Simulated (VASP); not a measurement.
Consider the following.

```yaml
crystal:
  lattice:
    - [4.13872, 0.00000, 0.00000]
    - [-2.06936, 3.58423, 0.00000]
    - [0.00000, 0.00000, 13.54909]
  atoms:
    - { symbol: Cd, position: [0.00233, 0.99978, 0.98748] }
    - { symbol: Cd, position: [0.99971, 0.01288, 0.50440] }
    - { symbol: Cd, position: [0.64828, 0.35366, 0.75268] }
    - { symbol: Cd, position: [0.34296, 0.65339, 0.24390] }
    - { symbol: S, position: [0.99056, 0.96955, 0.81641] }
    - { symbol: S, position: [0.00129, 0.00478, 0.30921] }
    - { symbol: S, position: [0.64055, 0.29968, 0.56766] }
    - { symbol: S, position: [0.37432, 0.70628, 0.06954] }
```

Computed with PBE GGA, VASP's PBE PAW potentials (set 64) (plane waves; VASP 6.6.1). Settings: 300 eV cut-off, 4×4×1 Γ-centred mesh, Fermi-Dirac smearing of 0.10 eV, potentials Cd S.

At this cut-off the stress carries a Pulay error, which pulls relaxed volumes low.

Question: Give the stress tensor in GPa (positive for a compressed cell).

Answer: 
```
 2.47   1.11  -0.25
 1.11   2.33   0.53
-0.25   0.53   5.88
```
The pressure is its mean diagonal, 3.56 GPa.

The structure was generated: CdS was put into an ordered model structure, which need not be its known phase. The cell was not relaxed at this level. The k-mesh is coarse (spacing up to 0.46 per Å, 2π included), so the numbers may not be converged in it.
